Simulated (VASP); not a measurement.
# Al3Ru2 (R-3m) in VASP: single point with PBE

Aim: the single point of Al3Ru2 with PBE.

All numbers are computed with VASP 6.6.1; they aren't measurements. Logs are shortened: lines on timing, memory, paths and dates and some standing lists are left out, and cuts for length are marked.

## Step 1: The crystal as given

The structure is trigonal, space group R-3m (No. 166). The conventional cell has a = 2.865 Å, b = 2.865 Å, c = 30.776 Å, α = 90.00°, β = 90.00°, γ = 120.00°. Around Al (site symmetry -3m) lie 6 Ru at 2.61 Å and 6 Al at 2.87 Å. Al (site symmetry 3m) is surrounded by 3 Ru at 2.57 Å and 9 Al at 2.82 to 2.87 Å. Around Ru (site symmetry 3m) lie 6 Al at 2.57 to 2.61 Å and 6 Ru at 2.87 Å.

The cell was built by a generator and needn't be a form met in nature.

## Step 2: Single point, PBE

The input, INCAR:

```
SYSTEM = Al3Ru2
ALGO     = Fast           ! electronic algorithm
EDIFF    = 1E-6           ! SCF threshold, eV
ENCUT    = 520            ! plane-wave cutoff, eV
GGA      = PE             ! functional
ISIF     = 2              ! what is computed and relaxed
ISMEAR   = 0              ! smearing method
LASPH    = .TRUE.         ! aspherical terms in the spheres
LCHARG   = .FALSE.        ! write CHGCAR
LREAL    = .FALSE.        ! projectors in reciprocal space
LWAVE    = .FALSE.        ! write WAVECAR
NBANDS   = 26             ! bands
NELM     = 80             ! most SCF steps
PREC     = Accurate       ! precision mode
SIGMA    = 0.1            ! smearing width, eV
```

The input, KPOINTS:

```
k-points
0
G
  6 6 6
  0 0 0
```

The input, POSCAR:

```
Al3Ru2
1.0
    1.4325733947      0.8270966351     10.2587432019
   -1.4325733947      0.8270966351     10.2587432019
    0.0000000000     -1.6541932701     10.2587432019
Al Ru
3 2
Direct
    0.0000000000      0.0000000000      0.0000000000
    0.2037524089      0.2037524089      0.2037524089
    0.7962475911      0.7962475911      0.7962475911
    0.3988788568      0.3988788568      0.3988788568
    0.6011211432      0.6011211432      0.6011211432
```

Potentials or basis: VASP PAW PBE potentials, release 64 (Al, Ru_pv).

The run is started by

```
> cat potpaw_PBE.64/Al/POTCAR potpaw_PBE.64/Ru_pv/POTCAR > POTCAR
> mpirun -np 1 vasp_std > vasp.out
```

OUTCAR:

```text
SYSTEM = Al3Ru2
   EDIFF = 1E-6
   ENCUT = 520
   GGA = PE
   ISIF = 2
   ISMEAR = 0
   LASPH = .TRUE.
   LREAL = .FALSE.
   NELM = 80
   PREC = Accurate

 ion  position               nearest neighbor table
   1  0.000  0.000  0.000-   5 2.61   5 2.61   4 2.61   4 2.61   5 2.61   4 2.61
   2  0.204  0.204  0.204-   5 2.57   5 2.57   5 2.57   3 2.82   3 2.82   3 2.82
   3  0.796  0.796  0.796-   4 2.57   4 2.57   4 2.57   2 2.82   2 2.82   2 2.82
   4  0.399  0.399  0.399-   3 2.57   3 2.57   3 2.57   1 2.61   1 2.61   1 2.61
   5  0.601  0.601  0.601-   2 2.57   2 2.57   2 2.57   1 2.61   1 2.61   1 2.61

  LATTYP: Found a trigonal (rhomboedric) cell.
 ALAT       =    10.3912543736
 COS(alpha) =     0.9619873799

  Lattice vectors:

 A1 = (   1.4325733947,   0.8270966351,  10.2587432019)
 A2 = (  -1.4325733947,   0.8270966351,  10.2587432019)
 A3 = (   0.0000000000,  -1.6541932701,  10.2587432019)

Analysis of symmetry for initial positions (statically):
=====================================================================
 Subroutine PRICEL returns:
 Original cell was already a primitive cell.

 Routine SETGRP: Setting up the symmetry group for a
 trigonal (rhombohedral) supercell.

 Subroutine GETGRP returns: Found 12 space group operations
 (whereof 12 operations were pure point group operations)
 out of a pool of 12 trial point group operations.

The static configuration has the point symmetry D_3d.

Analysis of symmetry for dynamics (positions and initial velocities):
=====================================================================
 Subroutine PRICEL returns:
 Original cell was already a primitive cell.

 Routine SETGRP: Setting up the symmetry group for a
 trigonal (rhombohedral) supercell.

 Subroutine GETGRP returns: Found 12 space group operations
 (whereof 12 operations were pure point group operations)
 out of a pool of 12 trial point group operations.

The dynamic configuration has the point symmetry D_3d.

 Subroutine INISYM returns: Found 12 space group operations
 (whereof 12 operations are pure point group operations),
 and found     1 'primitive' translations

----------------------------------------------------------------------------------------

                                     Primitive cell

  volume of cell :      72.9321

  direct lattice vectors                    reciprocal lattice vectors
     1.432573395  0.827096635 10.258743202     0.349022257  0.201508094  0.032492609
    -1.432573395  0.827096635 10.258743202    -0.349022257  0.201508094  0.032492609
     0.000000000 -1.654193270 10.258743202     0.000000000 -0.403016188  0.032492609

  length of vectors
    10.391254374 10.391254374 10.391254374     0.404323902  0.404323902  0.404323902

  position of ions in fractional coordinates (direct lattice)
     0.000000000  0.000000000  0.000000000
     0.203752409  0.203752409  0.203752409
     0.796247591  0.796247591  0.796247591
     0.398878857  0.398878857  0.398878857
     0.601121143  0.601121143  0.601121143

  ion indices of the primitive-cell ions
   primitive index   ion index
                 1           1
                 2           2
                 3           3
                 4           4
                 5           5

----------------------------------------------------------------------------------------

 KPOINTS: k-points

Automatic generation of k-mesh.
 Grid dimensions read from file:
 generate k-points for:    6    6    6

 Generating k-lattice:

  Cartesian coordinates                     Fractional coordinates (reciprocal lattice)
     0.058170376  0.033584682  0.005415435     0.166666667 -0.000000000  0.000000000
    -0.058170376  0.033584682  0.005415435    -0.000000000  0.166666667  0.000000000
     0.000000000 -0.067169365  0.005415435     0.000000000  0.000000000  0.166666667

  Length of vectors
     0.067387317  0.067387317  0.067387317

  Shift w.r.t. Gamma in fractional coordinates (k-lattice)
     0.000000000  0.000000000  0.000000000

 Subroutine IBZKPT returns following result:
 ===========================================

 Found     32 irreducible k-points:

 Following reciprocal coordinates:
            Coordinates               Weight
  0.000000  0.000000  0.000000      1.000000
  0.166667 -0.000000 -0.000000      6.000000
  0.333333 -0.000000  0.000000      6.000000
  0.500000 -0.000000  0.000000      3.000000
  0.166667  0.166667 -0.000000      6.000000
  0.333333  0.166667  0.000000     12.000000
[... 16 lines left out ...]
  0.500000  0.500000  0.166667      6.000000
 -0.333333  0.500000  0.166667     12.000000
 [... further k-points ...]
   k-points           NKPTS =     32   k-points in BZ     NKDIM =     32   number of bands    NBANDS=     26
   number of dos      NEDOS =    301   number of ions     NIONS =      5
   total plane-waves  NPLWV = 512000
   dimension x,y,z NGX =    80 NGY =   80 NGZ =   80
   dimension x,y,z NGXF=   160 NGYF=  160 NGZF=  160
   ions per type =               3   2
   NGX,Y,Z   is equivalent  to a cutoff of  12.80, 12.80, 12.80 a.u.
   NGXF,Y,Z  is equivalent  to a cutoff of  25.60, 25.60, 25.60 a.u.
 SYSTEM =  Al3Ru2
   PREC   = accura    normal or accurate (medium, high low for compatibility)
   ISTART =      0    job   : 0-new  1-cont  2-samecut
   ICHARG =      2    charge: 1-file 2-atom 10-const
   ISPIN  =      1    spin polarized calculation?
   LNONCOLLINEAR =      F non collinear calculations
   LSORBIT =      F    spin-orbit coupling
   LASPH  =      T    aspherical Exc in radial PAW
   ENCUT  =  520.0 eV  38.22 Ry    6.18 a.u.  19.32 19.32 19.32*2*pi/ulx,y,z
   NELM   =     80;   NELMIN=  2; NELMDL= -5     # of ELM steps
   EDIFF  = 0.1E-05   stopping-criterion for ELM
   LREAL  =      F    real-space projection
   EDIFFG = 0.1E-04   stopping-criterion for IOM
   NSW    =      0    number of steps for IOM
   IBRION =     -1    ionic relax: 0-MD 1-quasi-New 2-CG
   NFREE  =      0    steps in history (QN), initial steepest desc. (CG)
   ISIF   =      2    stress and relaxation
   ISYM   =      2    0-nonsym 1-usesym 2-fastsym
   POTIM  = 0.5000    time-step for ionic-motion
   TEBEG  =    0.0;   TEEND  =   0.0 temperature during run
   PSTRESS=    0.0 pullay stress
   NELECT =      37.0000    total number of electrons
   NUPDOWN=      -1.0000    fix difference up-down
   EMIN   =  10.00;   EMAX   =-10.00  energy-range for DOS
   EFERMI =   0.00;   METHOD = LEGACY
   ISMEAR =     0;   SIGMA  =   0.10  broadening in eV -4-tet -1-fermi 0-gaus
   EFERMI_NEDOS =   21; number of points for ismear=-14 and -15
   IALGO  =     68    algorithm
   IMIX   =      4    mixing-type and parameters
     AMIX     =   0.40;   BMIX     =  1.00
     AMIX_MAG =   1.60;   BMIX_MAG =  1.00
  volume/ion in A,a.u.               =      14.59        98.43
  Fermi-wavevector in a.u.,A,eV,Ry     =   1.305677  2.467373 23.195124  1.704794
  Thomas-Fermi vector in A             =   2.436530
   LORBIT       =      0    0 simple, 1 ext, 2 COOP (PROOUT), +10 PAW based schemes
   GGA     = PE    functional components
   LHFCALC =     F    Hartree Fock is set to
   AEXX    =    0.0000 exact exchange contribution
   IVDW    =     0    specifies the selected vdW correction
   LEPSILON=     F    determine dielectric tensor
   LRPA    =     F    only Hartree local field effects (RPA)
 non-spin polarized calculation
 RMM-DIIS sequential band-by-band and
 Gauss-broadening in eV      SIGMA  =   0.10
  energy-cutoff  :      520.00
  volume of cell :       72.93
 maximum number of plane-waves:      1997
 NGX is ok and might be reduce to    80
   NGX = 39   NGY = 39   NGZ = 39

 number of electron      36.9999997 magnetization

 Free energy of the ion-electron system (eV)
  ---------------------------------------------------
  ext. energy  EPLUGINS =         0.00000000
  ---------------------------------------------------
  free energy    TOTEN  =       -31.24040693 eV

  energy without entropy =      -31.22189019  energy(sigma->0) =      -31.23114856

 E-fermi :   9.7366     XC(G=0): -11.8168

 val. band max:        9.7127306175   @ k =  -0.3333   0.5000   0.1667
 cond. band min:       9.7413415588   @ k =  -0.3333   0.3333   0.1667
 fundamental gap:      0.0286109412
 Fermi energy:         9.7366111713

 k-point     1 :       0.0000    0.0000    0.0000
  band No.  band energies     occupation
      1     -32.4145      2.00000
      2     -32.4145      2.00000
      3     -32.4143      2.00000
      4     -32.4143      2.00000
      5     -32.3050      2.00000
      6     -32.3010      2.00000
[... 18 lines left out ...]
     25      21.3504      0.00000
     26      21.4314      0.00000

 k-point     2 :       0.1667   -0.0000   -0.0000
  band No.  band energies     occupation
      1     -32.5236      2.00000
      2     -32.5235      2.00000
      3     -32.4405      2.00000
      4     -32.4404      2.00000
      5     -32.2882      2.00000
      6     -32.2849      2.00000
[... 18 lines left out ...]
     25      17.9472      0.00000
     26      18.8356      0.00000

 k-point     3 :       0.3333   -0.0000    0.0000
  band No.  band energies     occupation
      1     -32.7378      2.00000
      2     -32.7374      2.00000
      3     -32.4923      2.00000
      4     -32.4923      2.00000
      5     -32.2544      2.00000
      6     -32.2526      2.00000
[... 18 lines left out ...]
     25      16.9262      0.00000
     26      17.1531      0.00000

 k-point     4 :       0.5000   -0.0000    0.0000
  band No.  band energies     occupation
      1     -32.8429      2.00000
      2     -32.8424      2.00000
      3     -32.5181      2.00000
      4     -32.5180      2.00000
      5     -32.2372      2.00000
      6     -32.2367      2.00000
[... 18 lines left out ...]
     25      14.8249      0.00000
     26      16.5544      0.00000
[... 496 lines left out ...]
      1     -32.7888      2.00000
      2     -32.7884      2.00000
      3     -32.5741      2.00000
      4     -32.5740      2.00000
      5     -32.2374      2.00000
      6     -32.2365      2.00000
[... 18 lines left out ...]
     25      14.7149      0.00000
     26      15.2072      0.00000

 k-point    23 :       0.5000    0.5000    0.1667
  band No.  band energies     occupation
      1     -32.7378      2.00000
      2     -32.7374      2.00000
      3     -32.4923      2.00000
      4     -32.4922      2.00000
      5     -32.2544      2.00000
      6     -32.2526      2.00000
[... 18 lines left out ...]
     25      15.7996      0.00000
     26      16.9854      0.00000

 k-point    24 :      -0.3333    0.5000    0.1667
  band No.  band energies     occupation
      1     -32.7888      2.00000
      2     -32.7884      2.00000
      3     -32.5741      2.00000
      4     -32.5740      2.00000
      5     -32.2374      2.00000
      6     -32.2366      2.00000
[... 18 lines left out ...]
     25      14.8503      0.00000
     26      15.5050      0.00000

 [... further k-points ...]
[... 5 lines left out ...]
  --------------------------------------------------------------------------------------
  -------------------------------------------------------------------------------------
  Total        0.0024202      0.0024202      0.0356375     -0.0000000      0.0000000      0.0000000
  in kB        0.0531673      0.0531673      0.7828877     -0.0000000      0.0000000      0.0000000
  external PRESSURE =       0.2964074 kB  Pullay stress =       0.0000000 kB

 VOLUME and BASIS-vectors are now :
 -----------------------------------------------------------------------------
  energy-cutoff  :      520.00
  volume of cell :       72.93
      direct lattice vectors                 reciprocal lattice vectors
     1.432573395  0.827096635 10.258743202     0.349022257  0.201508094  0.032492609
    -1.432573395  0.827096635 10.258743202    -0.349022257  0.201508094  0.032492609
     0.000000000 -1.654193270 10.258743202     0.000000000 -0.403016188  0.032492609

 POSITION                                       TOTAL-FORCE (eV/Angst)
 -----------------------------------------------------------------------------------
      0.00000      0.00000      0.00000         0.000000      0.000000      0.000000
      0.00000      0.00000      6.27073         0.000000     -0.000000     -0.025016
      0.00000      0.00000     24.50550         0.000000      0.000000      0.025016
      0.00000      0.00000     12.27599         0.000000     -0.000000     -0.007002
      0.00000      0.00000     18.50024         0.000000      0.000000      0.007002
 -----------------------------------------------------------------------------------
    total drift:                               -0.000000     -0.000000      0.000000

  FREE ENERGIE OF THE ION-ELECTRON SYSTEM (eV)
  ---------------------------------------------------
  free  energy   TOTEN  =       -31.2404069285 eV

  energy  without entropy=      -31.2218901938  energy(sigma->0) =      -31.23114856
```

It took 16 min on 1 thread of Intel Xeon Platinum 8488C (Sapphire Rapids), shared host; peak memory 0.96 GiB.

Results:

| Item | Value |
| --- | --- |
| Free energy | -31.2404 eV |
| Pressure | 0.0 GPa |
| Largest force | 0.025 eV/Å |
| Band gap on the k mesh | none (metal or under the smearing width) |

Forces on the atoms (eV/Å):
```
Al   0.000  0.000  0.000
Al   0.000  0.000 -0.025
Al   0.000  0.000  0.025
Ru   0.000  0.000 -0.007
Ru   0.000  0.000  0.007
```

Caveat: the k mesh is coarse (spacing up to 0.42 Å⁻¹), so the values aren't converged.
